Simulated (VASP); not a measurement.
Level of theory: r2SCAN+rVV10, VASP's PBE PAW potentials (set 64) (plane waves; VASP 6.6.1).

VASP ran on this input.

### INCAR
```
ALGO = Normal
BPARAM = 11.95
CPARAM = 0.0093
EDIFF = 1E-7
ENCUT = 520
ISIF = 2
ISMEAR = 0
LASPH = .TRUE.
LCHARG = .FALSE.
LMIXTAU = .TRUE.
LREAL = .FALSE.
LUSE_VDW = .TRUE.
LWAVE = .FALSE.
METAGGA = R2SCAN
NELM = 100
PREC = Accurate
SIGMA = 0.05
SYSTEM = KCl
```

KPOINTS:
```
Automatic mesh
0
Gamma
7 7 7
0 0 0
```

**POSCAR**
```
KCl
1
    0.0000000000     3.1783360852     3.1783360852
    3.1783360852     0.0000000000     3.1783360852
    3.1783360852     3.1783360852     0.0000000000
K Cl
1 1
Direct
  0.0000000000   0.0000000000   0.0000000000
  0.5000000000   0.5000000000   0.5000000000
```

POTCAR, in this order: K_sv Cl (PBE.64 set). Program: vasp_std.

The resulting files:

### OUTCAR
```
 ion  position               nearest neighbor table
   1  0.000  0.000  0.000-   2 3.18   2 3.18   2 3.18   2 3.18   2 3.18   2 3.18
   2  0.500  0.500  0.500-   1 3.18   1 3.18   1 3.18   1 3.18   1 3.18   1 3.18
  LATTYP: Found a face centered cubic cell.
 ALAT       =     6.3566721704
 Subroutine PRICEL returns:
 Original cell was already a primitive cell.
 Subroutine GETGRP returns: Found 48 space group operations
The static configuration has the point symmetry O_h .
The dynamic configuration has the point symmetry O_h .
 Subroutine INISYM returns: Found 48 space group operations
 Subroutine IBZKPT returns following result:
 Found     20 irreducible k-points:

 Following reciprocal coordinates:
            Coordinates               Weight
  0.000000  0.000000  0.000000      1.000000
  0.142857  0.000000  0.000000      8.000000
  0.285714  0.000000  0.000000      8.000000
  0.428571  0.000000  0.000000      8.000000
  0.142857  0.142857  0.000000      6.000000
  0.285714  0.142857  0.000000     24.000000
  0.428571  0.142857  0.000000     24.000000
 -0.428571  0.142857  0.000000     24.000000
 -0.285714  0.142857  0.000000     24.000000
 -0.142857  0.142857  0.000000     12.000000
  0.285714  0.285714  0.000000      6.000000
  0.428571  0.285714  0.000000     24.000000
 -0.428571  0.285714  0.000000     24.000000
 -0.285714  0.285714  0.000000     12.000000
  0.428571  0.428571  0.000000      6.000000
 -0.428571  0.428571  0.000000     12.000000
  0.428571  0.285714  0.142857     24.000000
 -0.428571  0.285714  0.142857     48.000000
 -0.428571  0.428571  0.142857     24.000000
 -0.285714  0.428571  0.142857     24.000000
   k-points           NKPTS =     20   k-points in BZ     NKDIM =     20   number of bands    NBANDS=     12
   number of dos      NEDOS =    301   number of ions     NIONS =      2
   total plane-waves  NPLWV =  46656
   dimension x,y,z NGX =    36 NGY =   36 NGZ =   36
   dimension x,y,z NGXF=    72 NGYF=   72 NGZF=   72
   ions per type =               1   1
   PREC   = accura    normal or accurate (medium, high low for compatibility)
   ISTART =      0    job   : 0-new  1-cont  2-samecut
   ICHARG =      2    charge: 1-file 2-atom 10-const
   ISPIN  =      1    spin polarized calculation?
   LNONCOLLINEAR =      F non collinear calculations
   LSORBIT =      F    spin-orbit coupling
   INIWAV =      1    electr: 0-lowe 1-rand  2-diag
   ENCUT  =  520.0 eV  38.22 Ry    6.18 a.u.   8.36  8.36  8.36*2*pi/ulx,y,z
   NELM   =    100;   NELMIN=  2; NELMDL= -5     # of ELM steps
   EDIFF  = 0.1E-06   stopping-criterion for ELM
   LREAL  =      F    real-space projection
   NLSPLINE    = F    spline interpolate recip. space projectors
   LMAXMIX     =    2 max onsite mixed and CHGCAR
   VOSKOWN=      0    Vosko Wilk Nusair interpolation
   EDIFFG = 0.1E-05   stopping-criterion for IOM
   NSW    =      0    number of steps for IOM
   NBLOCK =      1;   KBLOCK =      1    inner block; outer block
   IBRION =     -1    ionic relax: 0-MD 1-quasi-New 2-CG
   NFREE  =      0    steps in history (QN), initial steepest desc. (CG)
   ISIF   =      2    stress and relaxation
   ISYM   =      2    0-nonsym 1-usesym 2-fastsym
   TEIN   =    0.0    initial temperature
   TEBEG  =    0.0;   TEEND  =   0.0 temperature during run
   SMASS  =  -3.00    Nose mass-parameter (am)
   PSTRESS=    0.0 pullay stress
   NELECT =      16.0000    total number of electrons
   EFERMI =   0.00;   METHOD = LEGACY
   ISMEAR =     0;   SIGMA  =   0.05  broadening in eV -4-tet -1-fermi 0-gaus
   IALGO  =     38    algorithm
   LDIAG  =      T    sub-space diagonalisation (order eigenvalues)
   IMIX   =      4    mixing-type and parameters
     AMIX     =   0.40;   BMIX     =  1.00
     AMIX_MAG =   1.60;   BMIX_MAG =  1.00
...
```

**OSZICAR**
```
       N       E                     dE             d eps       ncg     rms          rms(c)
DAV:   1     0.941416704797E+02    0.94142E+02   -0.73193E+03   480   0.120E+03
DAV:   2    -0.132462431520E+02   -0.10739E+03   -0.97987E+02   628   0.288E+02
DAV:   3    -0.199082741293E+02   -0.66620E+01   -0.66046E+01   616   0.647E+01
DAV:   4    -0.201781851465E+02   -0.26991E+00   -0.26944E+00   848   0.118E+01
DAV:   5    -0.201797147399E+02   -0.15296E-02   -0.15295E-02   632   0.930E-01    0.330E+00
DAV:   6    -0.162196993445E+02    0.39600E+01   -0.15976E+00   704   0.135E+01    0.298E+00
DAV:   7    -0.156319098713E+02    0.58779E+00   -0.37118E-01   852   0.716E+00    0.798E-01
DAV:   8    -0.167945762928E+02   -0.11627E+01   -0.43640E-01   512   0.590E+00    0.121E+00
DAV:   9    -0.158539550993E+02    0.94062E+00   -0.17934E-01   488   0.463E+00    0.870E-01
DAV:  10    -0.159607757207E+02   -0.10682E+00   -0.24534E-01   488   0.553E+00    0.287E-01
DAV:  11    -0.159713647445E+02   -0.10589E-01   -0.14653E-02   524   0.181E+00    0.242E-01
DAV:  12    -0.159565499288E+02    0.14815E-01   -0.15505E-02   500   0.181E+00    0.280E-01
DAV:  13    -0.159599480574E+02   -0.33981E-02   -0.16016E-02   492   0.169E+00    0.109E-01
DAV:  14    -0.159831220537E+02   -0.23174E-01   -0.47527E-03   488   0.979E-01    0.915E-02
DAV:  15    -0.159840170882E+02   -0.89503E-03   -0.57129E-04   632   0.317E-01    0.132E-01
DAV:  16    -0.159907574682E+02   -0.67404E-02   -0.41561E-03   488   0.855E-01    0.413E-02
DAV:  17    -0.159908833228E+02   -0.12585E-03   -0.12411E-04   568   0.131E-01    0.270E-02
DAV:  18    -0.159908725938E+02    0.10729E-04   -0.87301E-06   608   0.410E-02    0.194E-02
DAV:  19    -0.159909010298E+02   -0.28436E-04   -0.17648E-05   552   0.635E-02    0.109E-02
DAV:  20    -0.159909030213E+02   -0.19914E-05   -0.44459E-06   556   0.309E-02    0.169E-03
DAV:  21    -0.159909050791E+02   -0.20578E-05   -0.47081E-07   580   0.102E-02    0.142E-03
DAV:  22    -0.159909056711E+02   -0.59199E-06   -0.26089E-07   552   0.682E-03    0.111E-03
DAV:  23    -0.159909058373E+02   -0.16620E-06   -0.10826E-07   400   0.518E-03    0.630E-04
DAV:  24    -0.159909062062E+02   -0.36886E-06   -0.15739E-07   484   0.572E-03    0.245E-04
DAV:  25    -0.159909061886E+02    0.17587E-07   -0.89356E-09   456   0.139E-03
   1 F= -.15990906E+02 E0= -.15990906E+02  d E =-.967048E-21
```

OUTCAR:
```
------------------------ aborting loop because EDIFF is reached ----------------------------------------
  FORCE on cell =-STRESS in cart. coord.  units (eV):
  Direction    XX          YY          ZZ          XY          YZ          ZX
  --------------------------------------------------------------------------------------
  Total       -0.4270063     -0.4270063     -0.4270063      0.0000000     -0.0000000      0.0000000
  in kB      -10.6540664    -10.6540664    -10.6540664      0.0000000     -0.0000000      0.0000000
  external PRESSURE =     -10.6540664 kB  Pullay stress =       0.0000000 kB
  volume of cell :       64.21
      direct lattice vectors                 reciprocal lattice vectors
     0.000000000  3.178336085  3.178336085    -0.157315018  0.157315018  0.157315018
     3.178336085  0.000000000  3.178336085     0.157315018 -0.157315018  0.157315018
     3.178336085  3.178336085  0.000000000     0.157315018  0.157315018 -0.157315018
  FREE ENERGIE OF THE ION-ELECTRON SYSTEM (eV)
  ---------------------------------------------------
  free  energy   TOTEN  =       -15.9909061886 eV

  energy  without entropy=      -15.9909061886  energy(sigma->0) =      -15.99090619
```
(Selected blocks of OUTCAR.)

The compound is KCl in the rock salt structure. This cell is one point of a volume scan, at 1.06 of the reference volume.
